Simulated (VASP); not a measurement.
Output of a VASP run:

### OSZICAR
```
...
   5 F= -.49268609E+02 E0= -.49267828E+02  d E =-.220482E-03
       N       E                     dE             d eps       ncg     rms          rms(c)
DAV:   1    -0.492689105995E+02   -0.30038E-03   -0.11569E-02  1578   0.618E-01    0.901E-02
DAV:   2    -0.492688070553E+02    0.10354E-03   -0.76962E-04  1620   0.177E-01    0.507E-02
DAV:   3    -0.492687931978E+02    0.13857E-04   -0.46910E-05  1913   0.374E-02    0.284E-02
DAV:   4    -0.492687838920E+02    0.93057E-05   -0.27404E-05  1854   0.221E-02    0.104E-02
DAV:   5    -0.492687826860E+02    0.12060E-05   -0.50834E-06  1536   0.143E-02    0.747E-03
DAV:   6    -0.492687835413E+02   -0.85527E-06   -0.10252E-06   954   0.704E-03
   6 F= -.49268784E+02 E0= -.49268015E+02  d E =-.174094E-03
       N       E                     dE             d eps       ncg     rms          rms(c)
DAV:   1    -0.492703720626E+02   -0.15894E-02   -0.10512E-01  1548   0.186E+00    0.269E-01
DAV:   2    -0.492694749882E+02    0.89707E-03   -0.69200E-03  1566   0.532E-01    0.151E-01
DAV:   3    -0.492693531643E+02    0.12182E-03   -0.41584E-04  1904   0.111E-01    0.843E-02
DAV:   4    -0.492692709338E+02    0.82230E-04   -0.24075E-04  1833   0.653E-02    0.300E-02
DAV:   5    -0.492692575007E+02    0.13433E-04   -0.45030E-05  1875   0.421E-02    0.209E-02
DAV:   6    -0.492692602143E+02   -0.27137E-05   -0.10371E-05  1963   0.194E-02    0.844E-03
DAV:   7    -0.492692607799E+02   -0.56553E-06   -0.77081E-07   954   0.518E-03
   7 F= -.49269261E+02 E0= -.49268532E+02  d E =-.651333E-03
       N       E                     dE             d eps       ncg     rms          rms(c)
DAV:   1    -0.492744977542E+02   -0.52375E-02   -0.42164E-01  1533   0.373E+00    0.531E-01
DAV:   2    -0.492708607137E+02    0.36370E-02   -0.27958E-02  1533   0.107E+00    0.302E-01
DAV:   3    -0.492703785232E+02    0.48219E-03   -0.16801E-03  1887   0.224E-01    0.167E-01
DAV:   4    -0.492700519803E+02    0.32654E-03   -0.94631E-04  1833   0.130E-01    0.603E-02
DAV:   5    -0.492699953120E+02    0.56668E-04   -0.18130E-04  1863   0.845E-02    0.420E-02
DAV:   6    -0.492700012742E+02   -0.59622E-05   -0.40266E-05  1952   0.388E-02    0.169E-02
DAV:   7    -0.492700025670E+02   -0.12928E-05   -0.34499E-06  1616   0.101E-02    0.800E-03
DAV:   8    -0.492700014606E+02    0.11063E-05   -0.50256E-06  1467   0.118E-02    0.335E-03
DAV:   9    -0.492700014456E+02    0.15006E-07   -0.34826E-07   912   0.349E-03
   8 F= -.49270001E+02 E0= -.49269354E+02  d E =-.139200E-02
       N       E                     dE             d eps       ncg     rms          rms(c)
DAV:   1    -0.492887082667E+02   -0.18707E-01   -0.16926E+00  1530   0.747E+00    0.104E+00
DAV:   2    -0.492739832209E+02    0.14725E-01   -0.11280E-01  1530   0.214E+00    0.602E-01
DAV:   3    -0.492720521048E+02    0.19311E-02   -0.67784E-03  1881   0.449E-01    0.323E-01
DAV:   4    -0.492707689775E+02    0.12831E-02   -0.36084E-03  1824   0.255E-01    0.120E-01
DAV:   5    -0.492705410845E+02    0.22789E-03   -0.71985E-04  1862   0.168E-01    0.844E-02
DAV:   6    -0.492705528941E+02   -0.11810E-04   -0.14827E-04  1887   0.768E-02    0.347E-02
DAV:   7    -0.492705568463E+02   -0.39522E-05   -0.14323E-05  1937   0.198E-02    0.159E-02
DAV:   8    -0.492705531084E+02    0.37378E-05   -0.19003E-05  1731   0.224E-02    0.846E-03
DAV:   9    -0.492705532057E+02   -0.97274E-07   -0.17921E-06  1055   0.734E-03
   9 F= -.49270553E+02 E0= -.49270066E+02  d E =-.194376E-02
```

File OUTCAR:
```
------------------------ aborting loop because EDIFF is reached ----------------------------------------
  FORCE on cell =-STRESS in cart. coord.  units (eV):
  Direction    XX          YY          ZZ          XY          YZ          ZX
  --------------------------------------------------------------------------------------
  Total        0.0222118      0.0222118     -0.0376682     -0.0000000     -0.0000000      0.0000000
  in kB        0.3063755      0.3063755     -0.5195714     -0.0000001     -0.0000000      0.0000000
  external PRESSURE =       0.0310599 kB  Pullay stress =       0.0000000 kB
  volume of cell :      116.16
      direct lattice vectors                 reciprocal lattice vectors
     3.292531846 -0.000000019  0.000000000     0.303717640  0.175351512  0.000000000
    -1.646266456  2.851416317 -0.000000000     0.000000002  0.350702911  0.000000000
    -0.000000000 -0.000000000 12.372282531    -0.000000000  0.000000000  0.080825830
  FREE ENERGIE OF THE ION-ELECTRON SYSTEM (eV)
  ---------------------------------------------------
  free  energy   TOTEN  =       -49.2705532057 eV

  energy  without entropy=      -49.2690922887  energy(sigma->0) =      -49.27006623

 reached required accuracy - stopping structural energy minimisation
```
(Selected blocks of OUTCAR.)

### POSCAR
```
TaS2
1
    3.2894675610    -0.0000000182    -0.0000000000
   -1.6447343118     2.8487625673     0.0000000000
    0.0000000000    -0.0000000000    12.5782690524
Ta S
2 4
Direct
  0.3333330000   0.6666670000   0.2500000000
  0.6666670000   0.3333330000   0.7500000000
  0.3333330000   0.6666670000   0.6257436898
  0.6666670000   0.3333330000   0.1257436898
  0.6666670000   0.3333330000   0.3742563102
  0.3333330000   0.6666670000   0.8742563102
```

Task: Write an INCAR and KPOINTS that could have produced this output.

Result: This is not unique; one that fits is the input of the run itself, PBEsol GGA, plane waves, VASP's PBE PAW potentials (set 64).

### INCAR
```
SYSTEM = TaS2
PREC = Accurate; ENCUT = 400; LREAL = .False.
LASPH = .True.
EDIFF = 1E-6; NELM = 100; ALGO = Normal
LMAXMIX = 6
ISMEAR = 1; SIGMA = 0.1
GGA = PS
IBRION = 2; NSW = 60; ISIF = 3
EDIFFG = -0.02
LWAVE = .False.; LCHARG = .False.
```

KPOINTS:
```
kpoints
0
Gamma
  10 10 3
0 0 0
```

POTCAR, in this order: Ta_pv S (PBE.64 set). Program: vasp_std.

Without a dispersion term in the relaxation, distances and binding between the weakly bound layers, chains or molecules are unreliable, and so is what depends on them.

The structure was generated: TaS2 was put into the 2H-MoS2 type (P6_3/mmc), which need not be its known phase. This run relaxes it. Symmetry was kept, so distortions that lower it aren't found. The start is the result of an earlier pass.
